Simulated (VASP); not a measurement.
Method: PBE GGA, VASP's PBE PAW potentials (set 64) (plane waves; VASP).

Input for VASP

POSCAR:
```
Ge(111) slab
1.0
  4.0706487112   0.0000000000   0.0000000000
 -2.0353243556   3.5252850964   0.0000000000
  0.0000000000   0.0000000000  31.8801964985
Ge
10
Cart
  0.0000000000   0.0000000000   9.7082211981
 -0.0000020353   2.3501912394   8.8772957566
  2.0353263909   1.1750938570  13.0318910841
  0.0000000000   0.0000000000  12.2009656425
 -0.0000020353   2.3501912394  16.3555609700
  2.0353263909   1.1750938570  15.5246355285
  0.0000000000   0.0000000000  19.6792308560
 -0.0000020353   2.3501912394  18.8483054144
  2.0353263909   1.1750938570  23.0029007419
  0.0000000000   0.0000000000  22.1719753004
```

**INCAR**
```
SYSTEM = Ge(111) slab
PREC = Normal
ENCUT = 400
EDIFF = 1E-5
NELM = 100
ALGO = Normal
LREAL = .FALSE.
LASPH = .TRUE.
ISMEAR = 1
SIGMA = 0.1
GGA = PE
LMAXMIX = 4
LWAVE = .TRUE.
LCHARG = .FALSE.
NELMIN = 4
LDIPOL = .TRUE.
IDIPOL = 3
DIPOL = 0.5 0.5 0.5
IBRION = 2
ISIF = 2
NSW = 50
EDIFFG = -0.03
```

### KPOINTS
```
Automatic mesh
0
Gamma
8 8 1
0 0 0
```

POTCAR, in this order: Ge_d (PBE.64 set). Program: vasp_std.

What VASP printed:

OSZICAR:
```
...
DAV:  15    -0.431870556489E+02   -0.21463E-03   -0.62072E-05  1636   0.196E-01    0.119E-02
DAV:  16    -0.431873244961E+02   -0.26885E-03   -0.57837E-05  1648   0.624E-02    0.413E-03
DAV:  17    -0.431874437917E+02   -0.11930E-03   -0.13943E-05  1264   0.403E-02    0.250E-03
DAV:  18    -0.431875168426E+02   -0.73051E-04   -0.50407E-06  1220   0.257E-02    0.133E-03
DAV:  19    -0.431875399184E+02   -0.23076E-04   -0.18903E-06  1216   0.130E-02    0.974E-04
DAV:  20    -0.431875551622E+02   -0.15244E-04   -0.15905E-06  1196   0.159E-02    0.849E-04
DAV:  21    -0.431875613295E+02   -0.61673E-05   -0.65266E-07  1156   0.172E-02
   1 F= -.43187561E+02 E0= -.43183299E+02  d E =-.431876E+02
       N       E                     dE             d eps       ncg     rms          rms(c)
DAV:   1    -0.431930437460E+02   -0.54886E-02   -0.38929E+00  1952   0.774E+00    0.140E-01
DAV:   2    -0.431998179001E+02   -0.67742E-02   -0.69302E-02  2056   0.186E+00    0.787E-02
DAV:   3    -0.432004610346E+02   -0.64313E-03   -0.78518E-03  2056   0.116E+00    0.415E-02
DAV:   4    -0.432005502226E+02   -0.89188E-04   -0.11773E-03  2032   0.702E-01    0.241E-02
DAV:   5    -0.432006934593E+02   -0.14324E-03   -0.12383E-03  2784   0.251E-01    0.151E-02
DAV:   6    -0.432006977889E+02   -0.43297E-05   -0.31817E-05  1284   0.544E-02
   2 F= -.43200698E+02 E0= -.43196645E+02  d E =-.131365E-01
       N       E                     dE             d eps       ncg     rms          rms(c)
DAV:   1    -0.432011265504E+02   -0.43309E-03   -0.11084E+00  1952   0.413E+00    0.712E-02
DAV:   2    -0.432029818285E+02   -0.18553E-02   -0.19241E-02  2080   0.975E-01    0.400E-02
DAV:   3    -0.432031652238E+02   -0.18340E-03   -0.22131E-03  2060   0.606E-01    0.211E-02
DAV:   4    -0.432031907180E+02   -0.25494E-04   -0.31905E-04  1936   0.369E-01    0.131E-02
DAV:   5    -0.432032332887E+02   -0.42571E-04   -0.32327E-04  2272   0.114E-01    0.753E-03
DAV:   6    -0.432032366965E+02   -0.34078E-05   -0.10524E-05  1008   0.325E-02
   3 F= -.43203237E+02 E0= -.43198989E+02  d E =-.156754E-01
       N       E                     dE             d eps       ncg     rms          rms(c)
DAV:   1    -0.432032482284E+02   -0.14940E-04   -0.71913E-02  1952   0.106E+00    0.179E-02
DAV:   2    -0.432033690503E+02   -0.12082E-03   -0.12655E-03  2084   0.246E-01    0.103E-02
DAV:   3    -0.432033812038E+02   -0.12154E-04   -0.13035E-04  1728   0.149E-01    0.553E-03
DAV:   4    -0.432033840556E+02   -0.28518E-05   -0.18320E-05  1204   0.950E-02
   4 F= -.43203384E+02 E0= -.43199062E+02  d E =-.158227E-01
       N       E                     dE             d eps       ncg     rms          rms(c)
DAV:   1    -0.432033628974E+02    0.18306E-04   -0.41217E-03  1932   0.253E-01    0.572E-03
DAV:   2    -0.432033711082E+02   -0.82108E-05   -0.72372E-05  1704   0.730E-02    0.311E-03
DAV:   3    -0.432033735611E+02   -0.24529E-05   -0.16551E-05  1172   0.485E-02    0.144E-03
DAV:   4    -0.432033747602E+02   -0.11991E-05   -0.37851E-06  1008   0.309E-02
   5 F= -.43203375E+02 E0= -.43199071E+02  d E =-.158134E-01
       N       E                     dE             d eps       ncg     rms          rms(c)
DAV:   1    -0.432038782190E+02   -0.50466E-03   -0.32433E-01  1984   0.243E+00    0.378E-02
DAV:   2    -0.432043547736E+02   -0.47655E-03   -0.51518E-03  2464   0.432E-01    0.242E-02
DAV:   3    -0.432043882108E+02   -0.33437E-04   -0.50024E-04  1948   0.337E-01    0.120E-02
DAV:   4    -0.432043908217E+02   -0.26109E-05   -0.71015E-05  1788   0.135E-01
   6 F= -.43204391E+02 E0= -.43200124E+02  d E =-.101606E-02
       N       E                     dE             d eps       ncg     rms          rms(c)
DAV:   1    -0.432044905946E+02   -0.10238E-03   -0.14817E-02  1980   0.533E-01    0.835E-03
DAV:   2    -0.432045201195E+02   -0.29525E-04   -0.32035E-04  2016   0.174E-01    0.680E-03
DAV:   3    -0.432045254813E+02   -0.53617E-05   -0.66236E-05  1612   0.128E-01    0.396E-03
DAV:   4    -0.432045272150E+02   -0.17337E-05   -0.16393E-05   980   0.455E-02
   7 F= -.43204527E+02 E0= -.43200263E+02  d E =-.115245E-02
       N       E                     dE             d eps       ncg     rms          rms(c)
DAV:   1    -0.432046101506E+02   -0.84669E-04   -0.57819E-02  1984   0.103E+00    0.153E-02
DAV:   2    -0.432047004909E+02   -0.90340E-04   -0.96663E-04  2480   0.188E-01    0.100E-02
DAV:   3    -0.432047074972E+02   -0.70063E-05   -0.93823E-05  1828   0.147E-01    0.551E-03
DAV:   4    -0.432047079889E+02   -0.49168E-06   -0.11851E-05  1044   0.610E-02
   8 F= -.43204708E+02 E0= -.43200461E+02  d E =-.133323E-02
       N       E                     dE             d eps       ncg     rms          rms(c)
DAV:   1    -0.432043588405E+02    0.34866E-03   -0.23013E-01  1980   0.204E+00    0.312E-02
DAV:   2    -0.432046977069E+02   -0.33887E-03   -0.36574E-03  2504   0.376E-01    0.206E-02
DAV:   3    -0.432047245369E+02   -0.26830E-04   -0.38854E-04  1940   0.300E-01    0.107E-02
DAV:   4    -0.432047268644E+02   -0.23274E-05   -0.52842E-05  1708   0.110E-01
   9 F= -.43204727E+02 E0= -.43200517E+02  d E =-.135210E-02
       N       E                     dE             d eps       ncg     rms          rms(c)
DAV:   1    -0.432045295389E+02    0.19500E-03   -0.13268E-01  1980   0.156E+00    0.253E-02
DAV:   2    -0.432047319365E+02   -0.20240E-03   -0.21717E-03  2460   0.289E-01    0.150E-02
DAV:   3    -0.432047518193E+02   -0.19883E-04   -0.26981E-04  1976   0.209E-01    0.701E-03
DAV:   4    -0.432047532617E+02   -0.14424E-05   -0.35252E-05  1348   0.877E-02
  10 F= -.43204753E+02 E0= -.43200507E+02  d E =-.137850E-02
       N       E                     dE             d eps       ncg     rms          rms(c)
DAV:   1    -0.432047198394E+02    0.31980E-04   -0.32942E-02  1984   0.776E-01    0.130E-02
DAV:   2    -0.432047694553E+02   -0.49616E-04   -0.53305E-04  2404   0.151E-01    0.736E-03
DAV:   3    -0.432047751305E+02   -0.56753E-05   -0.72033E-05  1676   0.113E-01    0.324E-03
DAV:   4    -0.432047754552E+02   -0.32464E-06   -0.89731E-06  1004   0.459E-02
  11 F= -.43204775E+02 E0= -.43200548E+02  d E =-.140069E-02
       N       E                     dE             d eps       ncg     rms          rms(c)
DAV:   1    -0.432047711872E+02    0.39433E-05   -0.31029E-03  1996   0.239E-01    0.449E-03
DAV:   2    -0.432047755727E+02   -0.43854E-05   -0.47508E-05  1540   0.488E-02    0.275E-03
DAV:   3    -0.432047764432E+02   -0.87048E-06   -0.10986E-05   956   0.481E-02    0.120E-03
DAV:   4    -0.432047765842E+02   -0.14100E-06   -0.20976E-06   924   0.230E-02
  12 F= -.43204777E+02 E0= -.43200543E+02  d E =-.140182E-02
       N       E                     dE             d eps       ncg     rms          rms(c)
DAV:   1    -0.432047764554E+02   -0.12285E-07   -0.51667E-04  1852   0.970E-02    0.215E-03
DAV:   2    -0.432047770147E+02   -0.55927E-06   -0.61957E-06   900   0.181E-02    0.135E-03
DAV:   3    -0.432047772439E+02   -0.22916E-06   -0.24579E-06   904   0.195E-02    0.655E-04
DAV:   4    -0.432047773154E+02   -0.71526E-07   -0.96467E-07   888   0.136E-02
  13 F= -.43204777E+02 E0= -.43200546E+02  d E =-.140256E-02
       N       E                     dE             d eps       ncg     rms          rms(c)
DAV:   1    -0.432048308255E+02   -0.53582E-04   -0.15658E-01  1920   0.162E+00    0.262E-02
DAV:   2    -0.432050875601E+02   -0.25673E-03   -0.26306E-03  2352   0.290E-01    0.143E-02
DAV:   3    -0.432050967591E+02   -0.91991E-05   -0.11308E-04  1772   0.143E-01    0.792E-03
DAV:   4    -0.432050979801E+02   -0.12210E-05   -0.14380E-05   988   0.113E-01
  14 F= -.43205098E+02 E0= -.43200823E+02  d E =-.320665E-03
```

OUTCAR:
```
------------------------ aborting loop because EDIFF is reached ----------------------------------------
  FORCE on cell =-STRESS in cart. coord.  units (eV):
  Direction    XX          YY          ZZ          XY          YZ          ZX
  --------------------------------------------------------------------------------------
  Total        0.3308395      0.3308394      0.1176721     -0.0000000      0.0000000      0.0000000
  in kB        1.1586414      1.1586413      0.4121026     -0.0000000      0.0000000      0.0000000
  external PRESSURE =       0.9097951 kB  Pullay stress =       0.0000000 kB
  volume of cell :      457.49
      direct lattice vectors                 reciprocal lattice vectors
     4.070648711  0.000000000  0.000000000     0.245661090  0.141832500  0.000000000
    -2.035324356  3.525285096  0.000000000     0.000000000  0.283665001  0.000000000
     0.000000000  0.000000000 31.880196498     0.000000000  0.000000000  0.031367435
 POSITION                                       TOTAL-FORCE (eV/Angst)
 -----------------------------------------------------------------------------------
     -0.00000      0.00000      9.67218        -0.000000     -0.000000     -0.000137
     -0.00000      2.35019      8.89606         0.000000      0.000000     -0.017786
      2.03533      1.17509     13.02581         0.000000     -0.000000     -0.017120
     -0.00000      0.00000     12.20276         0.000000     -0.000000      0.000451
     -0.00000      2.35019     16.35527         0.000000      0.000000      0.008613
      2.03533      1.17509     15.52493         0.000000     -0.000000     -0.008613
      0.00000      0.00000     19.67744        -0.000000      0.000000     -0.000451
     -0.00000      2.35019     18.85438        -0.000000      0.000000      0.017120
      2.03533      1.17509     22.98413         0.000000      0.000000      0.017786
      0.00000      0.00000     22.20802        -0.000000      0.000000      0.000137
 -----------------------------------------------------------------------------------
    total drift:                                0.000000      0.000000      0.000000
  FREE ENERGIE OF THE ION-ELECTRON SYSTEM (eV)
  ---------------------------------------------------
  free  energy   TOTEN  =       -43.2050979801 eV

  energy  without entropy=      -43.1922717997  energy(sigma->0) =      -43.20082259

 reached required accuracy - stopping structural energy minimisation
```
(Selected blocks of OUTCAR.)

### CONTCAR
```
Ge(111) slab
   1.00000000000000
     4.0706487111999996    0.0000000000000000    0.0000000000000000
    -2.0353243555999998    3.5252850964000002    0.0000000000000000
     0.0000000000000000    0.0000000000000000   31.8801964984999984
  Ge
    10
Direct
     0.0000000000000000    0.0000000000000000    0.3033914781493237
     0.3333330000000032    0.6666669999999968    0.2790466663212509
     0.6666669999999968    0.3333330000000032    0.4085863469212016
     0.0000000000000000    0.0000000000000000    0.3827691315033938
     0.3333330000000032    0.6666669999999968    0.5130227872938109
     0.6666669999999968    0.3333330000000032    0.4869772127061892
     0.0000000000000000    0.0000000000000000    0.6172308684966062
     0.3333330000000032    0.6666669999999968    0.5914136530787983
     0.6666669999999968    0.3333330000000032    0.7209533336787491
     0.0000000000000000    0.0000000000000000    0.6966085218506765
```

The cell is a thin slab with vacuum, built from Ge (diamond): (111) face.
